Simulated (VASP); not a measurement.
Write the native input for VASP 6.6.1 that does the following.

```
Task                   : single point
Functional             : PBE
Dispersion             : D3(BJ)
Potentials or basis    : VASP PAW PBE potentials, release 64 (Si)
Cutoff                 : 520 eV
k mesh                 : 9 × 9 × 1
Occupations            : gaussian, width 0.1 eV
Spin                   : no spin polarisation
Dipole correction      : yes
Further INCAR settings : ALGO = Normal; EDIFF = 1e-06; NBANDS = 16
```

The structure of Si lies in POSCAR:

```
Si
1.0
    3.8475254748      0.0000000000      0.0000000000
   -1.9237627374      3.3320548028      0.0000000000
    0.0000000000      0.0000000000     18.4415958287
Si
4
Direct
    0.3333333333      0.6666666667      0.2695427207
    0.6666666667      0.3333333333      0.2440135898
    1.3333333333     -0.3333333333      0.4848601993
    1.0000000000      0.0000000000      0.4593310684
```

The input as run:

INCAR

```
SYSTEM = Si
PREC = Accurate ; ENCUT = 520
EDIFF = 1E-6 ; ISMEAR = 0
SIGMA = 0.1 ; LREAL = .False.
LASPH = .True. ; NELM = 80
ALGO = Normal ; ISIF = 2
LWAVE = .False. ; LCHARG = .False.
LDIPOL = .True. ; IDIPOL = 3
DIPOL = 0.5 0.5 0.364 ; GGA = PE
IVDW = 12 ; NBANDS = 16
```

KPOINTS

```
regular mesh
0
Gamma
  9 9 1
  0 0 0
```

Potentials or basis: VASP PAW PBE potentials, release 64 (Si).

The run is started by

```sh
$ cat potpaw_PBE.64/Si/POTCAR > POTCAR
$ mpirun -np 1 vasp_std > vasp.out
```

It gave:

```json
{
 "Largest force": "0.266 eV/Å",
 "Band gap on the k mesh": "0.14 eV, direct",
 "Dispersion energy per atom": "-0.262 eV"
}
```

Run time: 88 s on 1 thread of Intel(R) Xeon(R) Platinum 8259CL CPU @ 2.50GHz (Skylake/Cascade Lake), with other jobs on the host, peak memory 0.35 GiB.
